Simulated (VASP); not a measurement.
## GaN: G0W0 gap of a sheet against vacuum

How does the G0W0 gap of a single sheet of GaN depend on the vacuum between its repeats?

Method: PBE; plane waves and PAW (Ga_d, N), in the first sound run; inputs show where later runs differ, in VASP 6.6.1.

Report form: the programs' logs are mostly left out.

### Step 1. The structure

The cell holds 2 atoms: 1 Ga and 1 N. Its edges and angles: a = 2.965 Å, b = 2.965 Å, c = 8.000 Å, α = 90.0°, β = 90.0°, γ = 120.0°. Vacuum lies along c.

### Step 2. Relaxation

The atoms are relaxed first inside the given cell, which is kept (ISIF = 2), since band edges depend on the positions.

INCAR reads:

```
SYSTEM = GaN
PREC = Accurate
ENCUT = 520
EDIFF = 1E-06
NELM = 100
ISMEAR = 0
SIGMA = 0.05
LREAL = .FALSE.
ALGO = Normal
GGA = PE
NBANDS = 15
LWAVE = .FALSE.
LCHARG = .FALSE.
KPAR = 8
IBRION = 2
NSW = 60
ISIF = 2
EDIFFG = -0.01
```

POSCAR reads:

```
GaN
1.0
    2.9648888402      0.0000000000      0.0000000000
   -1.4824444201      2.5676690550      0.0000000000
    0.0000000000      0.0000000000      8.0000000000
Ga N
1 1
Direct
    0.3333333333      0.6666666667      0.4750000000
    0.6666666667      0.3333333333      0.5250000000
```

KPOINTS reads:

```
Automatic mesh
0
Gamma
8 8 1
0 0 0
```

Potentials, in the order of the species: Ga_d and N (PBE family, release 64).

The run is started by

```bash
> mpirun -np 8 vasp_std
```

Elapsed: 12 s, on 8 MPI ranks of Intel Xeon Platinum 8559C (Emerald Rapids), shared host; peak memory 1.6 GiB; 87 s of CPU time.

The run keeps the 6 symmetry operations of its start, so it cannot find a distortion of lower symmetry.

Step by step:

```
step  energy less that of the first step (eV)  largest force (eV/Å)
   1                                   0.0000                0.5540
   2                                  -0.0246                0.3717
   3                                  -0.0503                0.1274
   4                                  -0.0582                0.0004
```

The atoms that moved most (Å):

```
atom     dx     dy      dz  length
 Ga1  0.000  0.000   0.190   0.190
  N2  0.000  0.000  -0.190   0.190
```

Final coordinates:

```xyz
2
Lattice="2.9649 0.0000 0.0000 -1.4824 2.5677 0.0000 0.0000 0.0000 8.0000" Properties=species:S:1:pos:R:3
Ga    0.0000    1.7118    3.9902
N     1.4824    0.8559    4.0098
```

This step gave:

* free energy (TOTEN): -10.63 eV
* Fermi energy: -0.7905 eV

At PBE, with these data sets, the largest force is down to 4.0e-4 eV/Å. The lattice constant was typed and isn't relaxed: the sheet is compressed, by 23.3 N/m.

### Step 3. Ground state

This step: PBE; plane waves and PAW (Ga_d_GW, N_GW) (VASP 6.6.1).

The orbitals come from a self-consistent PBE run with a tight EDIFF and a narrow smearing. KPOINTS_OPT adds the bands along a path, which shows whether the mesh holds the band edges.

INCAR reads:

```
SYSTEM = GaN
PREC = Accurate
ENCUT = 450
EDIFF = 1E-08
NELM = 100
ISMEAR = 0
SIGMA = 0.01
LREAL = .FALSE.
ALGO = Normal
GGA = PE
NBANDS = 15
LORBIT = 11
LWAVE = .TRUE.
LCHARG = .FALSE.
KPAR = 8
```

POSCAR reads:

```
GaN
1.0
    2.9648888402      0.0000000000      0.0000000000
   -1.4824444201      2.5676690550      0.0000000000
    0.0000000000      0.0000000000      8.0000000000
Ga N
1 1
Direct
    0.3333333333      0.6666666667      0.4987806884
    0.6666666667      0.3333333333      0.5012193116
```

KPOINTS reads:

```
Automatic mesh
0
Gamma
9 9 1
0 0 0
```

KPOINTS_OPT reads:

```
Line mode
12
Line-mode
Reciprocal
  0.00000000   0.00000000   0.00000000 GAMMA
  0.50000000   0.00000000   0.00000000 M

  0.50000000   0.00000000   0.00000000 M
  0.33333333   0.33333333   0.00000000 K

  0.33333333   0.33333333   0.00000000 K
  0.00000000   0.00000000   0.00000000 GAMMA

  0.00000000   0.00000000   0.00000000 GAMMA
  0.00000000   0.00000000   0.50000000 A

  0.00000000   0.00000000   0.50000000 A
  0.50000000   0.00000000   0.50000000 L

  0.50000000   0.00000000   0.50000000 L
  0.33333333   0.33333333   0.50000000 H

  0.33333333   0.33333333   0.50000000 H
  0.00000000   0.00000000   0.50000000 A

  0.50000000   0.00000000   0.50000000 L
  0.50000000   0.00000000   0.00000000 M

  0.33333333   0.33333333   0.00000000 K
  0.33333333   0.33333333   0.50000000 H
```

PAW data sets: Ga_d_GW and N_GW (PBE family, release 64).

The run is started by

```bash
> mpirun -np 8 vasp_std
```

Elapsed: 8.6 s, on 8 MPI ranks; peak memory 1.5 GiB.

This step gave:

```yaml
free_energy_toten: -10.60 eV
fermi_energy: -1.065 eV
least_gap_on_mesh_and_path: 2.553 eV
least_direct_gap_on_mesh_and_path: 2.554 eV
```

The highest empty bands on the path are converged less tightly, to about 0.1 eV. The electronic bands at the labelled points (eV, zero at the valence-band top; v1 is the highest filled band, c1 the lowest empty one):

```
          point     v3     v2     v1    c1    c2    c3     c4
              Γ  -3.85   0.00   0.00  2.55  5.47  5.51  10.17
0.55 of the way  -4.06  -2.45  -1.54  4.47  5.76  7.38  10.02
              M  -7.03  -2.53  -0.89  4.83  6.53  8.48   9.58
0.45 of the way  -6.83  -3.68  -0.72  5.03  7.53  8.80   9.97
              K  -6.23  -5.48  -0.43  5.34  8.68  9.10   9.97
0.45 of the way  -4.45  -2.61  -2.05  5.09  5.75  8.28  10.10
              Γ  -3.85   0.00   0.00  2.55  5.47  5.51  10.17
0.45 of the way  -3.85   0.00   0.00  2.69  4.60  6.45   9.20
              A  -3.86   0.00   0.00  2.97  3.99  7.33   8.22
0.55 of the way  -4.06  -2.45  -1.54  4.96  5.14  7.82   8.73
              L  -7.03  -2.53  -0.89  4.79  6.58  9.01   9.19
0.45 of the way  -6.83  -3.68  -0.72  5.00  7.64  9.24   9.33
              H  -6.23  -5.48  -0.43  5.31  8.80  8.92  10.27
0.45 of the way  -4.45  -2.61  -2.05  5.27  5.70  7.92   9.98
              A  -3.86   0.00   0.00  2.97  3.99  7.33   8.22
      jump to L  -7.03  -2.53  -0.89  4.79  6.58  9.01   9.19
0.55 of the way  -7.03  -2.53  -0.89  4.82  6.55  8.66   9.40
              M  -7.03  -2.53  -0.89  4.83  6.53  8.48   9.58
      jump to K  -6.23  -5.48  -0.43  5.34  8.68  9.10   9.97
0.45 of the way  -6.23  -5.48  -0.43  5.33  8.73  9.01  10.11
              H  -6.23  -5.48  -0.43  5.31  8.80  8.92  10.27
```

The cell has a gap of 2.55 eV on mesh and path; the in-plane stress times the cell height is +23.2 N/m (compression positive), so the typed lattice constant isn't this level's equilibrium. Spin-orbit coupling is left out, which can shift or reorder these edges.

### Step 4. Empty bands, box 8 Å

ALGO = Exact makes the empty bands from the converged ground state in one step. LOPTICS writes the k-derivatives of the orbitals (WAVEDER), which give the long-wavelength limit of the screening.

INCAR reads:

```
SYSTEM = GaN
PREC = Accurate
ENCUT = 450
ISMEAR = 0
SIGMA = 0.01
LREAL = .FALSE.
GGA = PE
NBANDS = 120
ALGO = Exact
NELM = 1
LWAVE = .TRUE.
LCHARG = .FALSE.
LOPTICS = .TRUE.
NEDOS = 1000
CSHIFT = 0.1
```

POSCAR is that of step 3.

KPOINTS is that of step 3.

The run is started by

```bash
> mpirun -np 8 vasp_std
```

Wall time 9.8 s (8 MPI ranks); peak memory 1.6 GiB.

The gap is read on the k-mesh alone, so it is an upper bound where the band edges lie off the mesh.

Numbers from this step:

```
gap on the k-mesh              : 2.554 eV
least direct gap on the k-mesh : 2.554 eV
```

WAVECAR now holds 120 bands for 18 electrons.

### Step 5. G0W0, box 8 Å, bands in the sums 120

This step: G0W0 on PBE; plane waves and PAW (Ga_d_GW, N_GW) (VASP 6.6.1).

G0W0 keeps orbitals and screening fixed and shifts each of the lowest NBANDSGW levels once.

INCAR reads:

```
SYSTEM = GaN
PREC = Accurate
ENCUT = 450
ISMEAR = 0
SIGMA = 0.01
LREAL = .FALSE.
GGA = PE
NBANDS = 120
ALGO = EVGW0
NELMGW = 1
ENCUTGW = 90
NOMEGA = 48
PRECFOCK = Fast
NBANDSGW = 24
LWAVE = .FALSE.
LCHARG = .FALSE.
```

POSCAR is that of step 4.

KPOINTS is that of step 4.

The run is started by

```bash
> mpirun -np 8 vasp_std
```

Run time: 38 s. Hardware: 8 MPI ranks; peak memory 1.5 GiB; 4.9 min of CPU time.

This step gave:

| Item | Value |
| --- | --- |
| quasiparticle gap on the mesh | 4.244 eV |
| smallest direct quasiparticle gap on the mesh | 4.244 eV |
| gap of the starting orbitals on the mesh | 2.554 eV |

GW takes the gap from 2.554 to 4.244 eV. The sheet keeps a typed, unrelaxed lattice constant, and the Coulomb interaction between its repeats isn't cut. Spin-orbit coupling is left out. The value holds for 120 bands, ENCUTGW = 90 eV and this mesh, and isn't shown to be converged in them.

### Step 6. Ground state with more vacuum, box 9.5 Å, height 9.5

This step: PBE; plane waves and PAW (Ga_d_GW, N_GW) (VASP 6.6.1).

The cell is made 9.5 Å high around the same sheet, and the chain is run again; the band count grows with the volume, so that the sums reach the same energy.

INCAR reads:

```
SYSTEM = GaN
PREC = Accurate
ENCUT = 450
EDIFF = 1E-08
NELM = 100
ISMEAR = 0
SIGMA = 0.01
LREAL = .FALSE.
ALGO = Normal
GGA = PE
NBANDS = 15
LORBIT = 11
LWAVE = .TRUE.
LCHARG = .FALSE.
KPAR = 8
```

POSCAR reads:

```
GaN
1.0
    2.9648888402      0.0000000000      0.0000000000
   -1.4824444201      2.5676690550      0.0000000000
    0.0000000000      0.0000000000      9.5000000000
Ga N
1 1
Direct
    0.3333333333      0.6666666667      0.4989732113
    0.6666666667      0.3333333333      0.5010267887
```

KPOINTS is that of step 5.

The run is started by

```bash
> mpirun -np 8 vasp_std
```

The job ended after 6 s (8 MPI ranks; peak memory 1.6 GiB; 41 s of CPU time).

This step gave:

```yaml
fermi_energy: -1.641 eV
gap_on_the_k_mesh: 2.668 eV
least_direct_gap_on_the_k_mesh: 2.668 eV
```

### Step 7. Empty bands, box 9.5 Å, height 9.5

The empty bands are made again, for the run that follows.

INCAR reads:

```
SYSTEM = GaN
PREC = Accurate
ENCUT = 450
ISMEAR = 0
SIGMA = 0.01
LREAL = .FALSE.
GGA = PE
NBANDS = 144
ALGO = Exact
NELM = 1
LWAVE = .TRUE.
LCHARG = .FALSE.
LOPTICS = .TRUE.
NEDOS = 1000
CSHIFT = 0.1
```

POSCAR is that of step 6.

KPOINTS is that of step 6.

The run is started by

```bash
> mpirun -np 8 vasp_std
```

The job ended after 15 s (8 MPI ranks; peak memory 1.8 GiB; 1.8 min of CPU time).

WAVECAR now holds 144 bands for 18 electrons.

### Step 8. G0W0, box 9.5 Å, bands in the sums 144, height 9.5

This step: G0W0 on PBE; plane waves and PAW (Ga_d_GW, N_GW) (VASP 6.6.1).

G0W0 in the taller cell, at the same response cutoff, frequencies and mesh.

INCAR reads:

```
SYSTEM = GaN
PREC = Accurate
ENCUT = 450
ISMEAR = 0
SIGMA = 0.01
LREAL = .FALSE.
GGA = PE
NBANDS = 144
ALGO = EVGW0
NELMGW = 1
ENCUTGW = 90
NOMEGA = 48
PRECFOCK = Fast
NBANDSGW = 24
LWAVE = .FALSE.
LCHARG = .FALSE.
```

POSCAR is that of step 7.

KPOINTS is that of step 7.

The run is started by

```bash
> mpirun -np 8 vasp_std
```

It took 50 s on 8 MPI ranks; peak memory 1.7 GiB.

The gap is now 4.489 eV, +245 meV against the lowest cell. Of the change against the lowest cell, +114 meV is already in the starting gap. The sheet keeps a typed, unrelaxed lattice constant, and the Coulomb interaction between its repeats isn't cut. Spin-orbit coupling is left out.

### Step 9. Ground state with more vacuum, box 11 Å, height 11

This step: PBE; plane waves and PAW (Ga_d_GW, N_GW) (VASP 6.6.1).

The cell is made 11 Å high around the same sheet, and the chain is run again; the band count grows with the volume, so that the sums reach the same energy.

INCAR reads:

```
SYSTEM = GaN
PREC = Accurate
ENCUT = 450
EDIFF = 1E-08
NELM = 100
ISMEAR = 0
SIGMA = 0.01
LREAL = .FALSE.
ALGO = Normal
GGA = PE
NBANDS = 15
LORBIT = 11
LWAVE = .TRUE.
LCHARG = .FALSE.
KPAR = 8
```

POSCAR reads:

```
GaN
1.0
    2.9648888402      0.0000000000      0.0000000000
   -1.4824444201      2.5676690550      0.0000000000
    0.0000000000      0.0000000000     11.0000000000
Ga N
1 1
Direct
    0.3333333333      0.6666666667      0.4991132279
    0.6666666667      0.3333333333      0.5008867721
```

KPOINTS is that of step 8.

The run is started by

```bash
> mpirun -np 8 vasp_std
```

The job ended after 7.2 s (8 MPI ranks; peak memory 1.7 GiB; 49 s of CPU time).

### Step 10. Empty bands, box 11 Å, height 11

INCAR reads:

```
SYSTEM = GaN
PREC = Accurate
ENCUT = 450
ISMEAR = 0
SIGMA = 0.01
LREAL = .FALSE.
GGA = PE
NBANDS = 168
ALGO = Exact
NELM = 1
LWAVE = .TRUE.
LCHARG = .FALSE.
LOPTICS = .TRUE.
NEDOS = 1000
CSHIFT = 0.1
```

POSCAR is that of step 9.

KPOINTS is that of step 9.

The run is started by

```bash
> mpirun -np 8 vasp_std
```

The job ended after 20 s (8 MPI ranks; peak memory 2.2 GiB).

WAVECAR now holds 168 bands for 18 electrons.

### Step 11. G0W0, box 11 Å, bands in the sums 168, height 11

This step: G0W0 on PBE; plane waves and PAW (Ga_d_GW, N_GW) (VASP 6.6.1).

INCAR reads:

```
SYSTEM = GaN
PREC = Accurate
ENCUT = 450
ISMEAR = 0
SIGMA = 0.01
LREAL = .FALSE.
GGA = PE
NBANDS = 168
ALGO = EVGW0
NELMGW = 1
ENCUTGW = 90
NOMEGA = 48
PRECFOCK = Fast
NBANDSGW = 24
LWAVE = .FALSE.
LCHARG = .FALSE.
```

POSCAR is that of step 10.

KPOINTS is that of step 10.

The run is started by

```bash
> mpirun -np 8 vasp_std
```

Elapsed: 59 s, on 8 MPI ranks; peak memory 2 GiB.

The gap is now 4.640 eV, +396 meV against the lowest cell. Of the change against the lowest cell, +161 meV is already in the starting gap. The sheet keeps a typed, unrelaxed lattice constant, and the Coulomb interaction between its repeats isn't cut. Spin-orbit coupling is left out.

### Step 12. Ground state with more vacuum, box 15 Å, height 15

This step: PBE; plane waves and PAW (Ga_d_GW, N_GW) (VASP 6.6.1).

The cell is made 15 Å high around the same sheet, and the chain is run again; the band count grows with the volume, so that the sums reach the same energy.

INCAR reads:

```
SYSTEM = GaN
PREC = Accurate
ENCUT = 450
EDIFF = 1E-08
NELM = 100
ISMEAR = 0
SIGMA = 0.01
LREAL = .FALSE.
ALGO = Normal
GGA = PE
NBANDS = 15
LORBIT = 11
LWAVE = .TRUE.
LCHARG = .FALSE.
KPAR = 8
```

POSCAR reads:

```
GaN
1.0
    2.9648888402      0.0000000000      0.0000000000
   -1.4824444201      2.5676690550      0.0000000000
    0.0000000000      0.0000000000     15.0000000000
Ga N
1 1
Direct
    0.3333333333      0.6666666667      0.4993497005
    0.6666666667      0.3333333333      0.5006502995
```

KPOINTS is that of step 11.

The run is started by

```bash
> mpirun -np 8 vasp_std
```

Elapsed: 9.2 s, on 8 MPI ranks; peak memory 2.1 GiB.

### Step 13. Empty bands, box 15 Å, height 15

INCAR reads:

```
SYSTEM = GaN
PREC = Accurate
ENCUT = 450
ISMEAR = 0
SIGMA = 0.01
LREAL = .FALSE.
GGA = PE
NBANDS = 224
ALGO = Exact
NELM = 1
LWAVE = .TRUE.
LCHARG = .FALSE.
LOPTICS = .TRUE.
NEDOS = 1000
CSHIFT = 0.1
```

POSCAR is that of step 12.

KPOINTS is that of step 12.

The run is started by

```bash
> mpirun -np 8 vasp_std
```

Elapsed: 39 s, on 8 MPI ranks; peak memory 2.8 GiB.

WAVECAR now holds 224 bands for 18 electrons.

### Step 14. G0W0, box 15 Å, bands in the sums 224, height 15

This step: G0W0 on PBE; plane waves and PAW (Ga_d_GW, N_GW) (VASP 6.6.1).

INCAR reads:

```
SYSTEM = GaN
PREC = Accurate
ENCUT = 450
ISMEAR = 0
SIGMA = 0.01
LREAL = .FALSE.
GGA = PE
NBANDS = 224
ALGO = EVGW0
NELMGW = 1
ENCUTGW = 90
NOMEGA = 48
PRECFOCK = Fast
NBANDSGW = 24
LWAVE = .FALSE.
LCHARG = .FALSE.
```

POSCAR is that of step 13.

KPOINTS is that of step 13.

The run is started by

```bash
> mpirun -np 8 vasp_std
```

Run time: 79 s. Hardware: 8 MPI ranks; peak memory 2.6 GiB; 10 min of CPU time.

The gap is now 4.817 eV, +573 meV against the lowest cell. Of the change against the lowest cell, +188 meV is already in the starting gap. The sheet keeps a typed, unrelaxed lattice constant, and the Coulomb interaction between its repeats isn't cut. Spin-orbit coupling is left out.

### Step 15. Ground state with more vacuum, box 20 Å, height 20

This step: PBE; plane waves and PAW (Ga_d_GW, N_GW) (VASP 6.6.1).

The cell is made 20 Å high around the same sheet, and the chain is run again; the band count grows with the volume, so that the sums reach the same energy.

INCAR reads:

```
SYSTEM = GaN
PREC = Accurate
ENCUT = 450
EDIFF = 1E-08
NELM = 100
ISMEAR = 0
SIGMA = 0.01
LREAL = .FALSE.
ALGO = Normal
GGA = PE
NBANDS = 15
LORBIT = 11
LWAVE = .TRUE.
LCHARG = .FALSE.
KPAR = 8
```

POSCAR reads:

```
GaN
1.0
    2.9648888402      0.0000000000      0.0000000000
   -1.4824444201      2.5676690550      0.0000000000
    0.0000000000      0.0000000000     20.0000000000
Ga N
1 1
Direct
    0.3333333333      0.6666666667      0.4995122754
    0.6666666667      0.3333333333      0.5004877246
```

KPOINTS is that of step 14.

The run is started by

```bash
> mpirun -np 8 vasp_std
```

Wall time 12 s (8 MPI ranks); peak memory 2.5 GiB.

### Step 16. Empty bands, box 20 Å, height 20

INCAR reads:

```
SYSTEM = GaN
PREC = Accurate
ENCUT = 450
ISMEAR = 0
SIGMA = 0.01
LREAL = .FALSE.
GGA = PE
NBANDS = 296
ALGO = Exact
NELM = 1
LWAVE = .TRUE.
LCHARG = .FALSE.
LOPTICS = .TRUE.
NEDOS = 1000
CSHIFT = 0.1
```

POSCAR is that of step 15.

KPOINTS is that of step 15.

The run is started by

```bash
> mpirun -np 8 vasp_std
```

The job ended after 85 s (8 MPI ranks; peak memory 4.4 GiB; 11 min of CPU time).

WAVECAR now holds 296 bands for 18 electrons.

### Step 17. G0W0, box 20 Å, bands in the sums 296, height 20

This step: G0W0 on PBE; plane waves and PAW (Ga_d_GW, N_GW) (VASP 6.6.1).

INCAR reads:

```
SYSTEM = GaN
PREC = Accurate
ENCUT = 450
ISMEAR = 0
SIGMA = 0.01
LREAL = .FALSE.
GGA = PE
NBANDS = 296
ALGO = EVGW0
NELMGW = 1
ENCUTGW = 90
NOMEGA = 48
PRECFOCK = Fast
NBANDSGW = 24
LWAVE = .FALSE.
LCHARG = .FALSE.
```

POSCAR is that of step 16.

KPOINTS is that of step 16.

The run is started by

```bash
> mpirun -np 8 vasp_std
```

Elapsed: 2.3 min, on 8 MPI ranks; peak memory 3.7 GiB; 18 min of CPU time.

The gap is now 4.937 eV, +693 meV against the lowest cell. Of the change against the lowest cell, +190 meV is already in the starting gap. The sheet keeps a typed, unrelaxed lattice constant, and the Coulomb interaction between its repeats isn't cut. Spin-orbit coupling is left out.

### Step 18. Summary

This step: GW series: G0W0 on PBE; plane waves and PAW (VASP 6.6.1).

No new run; the numbers come from the runs before.

Gaps by cell height:

```
cell height (Å)  bands  Kohn-Sham gap at PBE (eV)  quasiparticle gap (eV)  direct quasiparticle gap (eV)  cost (core minutes)
              8    120                      2.554                   4.244                          4.244                 6.37
            9.5    144                      2.668                   4.489                          4.489                 8.61
             11    168                      2.716                    4.64                           4.64                10.51
             15    224                      2.742                   4.817                          4.817                15.73
             20    296                      2.744                   4.937                          4.937                   30
```

### Step 19. Summary of results

| Property | Result |
| --- | --- |
| G0W0 on PBE, 120 bands, ENCUTGW 90 eV, NOMEGA 48, mesh 9×9×1 | 2.554 → 4.244 eV |

In words: G0W0 gives a quasiparticle gap of 4.244 eV on the mesh in the lowest cell, 1.69 eV over the PBE gap on the same mesh. On mesh and path the starting valence top lies at Γ and the conduction bottom at Γ, so the starting gap is direct. Both points lie on the GW mesh. From a height of 8 to 20 Å the starting gap changes by +190 meV and the G0W0 gap by +693 meV: the repeated sheets screen one another through the long-range Coulomb interaction, which isn't cut here. A line against one over the height, fitted to all points, misses them by up to 45 meV and gives 5.42 eV at infinite height. Fitted without the tallest cell, the line predicts 5.008 eV for it, against 4.937 eV computed. The G0W0 correction alone misses such a line by up to 6 meV. The in-plane mesh is fixed, and for a sheet its error grows with the height, so the extrapolated value isn't the converged gap of the free sheet. Bands, response cutoff and mesh weren't tested for convergence. In Ga_d_GW the d shell is in the valence without all the semicore s and p states of the same shell; those stay frozen in the core, and how far that moves the GW gap wasn't tested here. Spin-orbit coupling is left out; with Ga in the cell it can split or shift band edges, by an amount that depends on which atoms form them and isn't tested here. The in-plane lattice constant was typed and not relaxed; the sheet is compressed, by 23.2 N/m, and the gaps belong to that strained sheet. Not tabulated here, as repeats of values shown or as unfit to read for their mesh, reference level or band range: pressures of a box with vacuum or a charge (ground state, ground state with more vacuum, relaxation); gaps (empty bands, relaxation); eps2 curves (empty bands); eps1 curves and static values (empty bands).

[Lines on the potential files, build, host, timing and source positions are cut from VASP's logs without a mark.]

[Logs are printed without paths, hosts, clocks, repeated set-up lines and the standing remarks that a program may print on its own settings, such as how far it seeks lower states.]

[Hosts, paths, dates, database ids (printed as entryN), source tags and the programs' standing remarks are cut or masked in the printed files.]

[Pressures printed for these runs are not shown converged in the cutoff: they can be off by several GPa and have the wrong sign.]

[In band tables of VASP the shares of atoms and orbitals are scaled to a sum of 1 inside the atoms' spheres.]
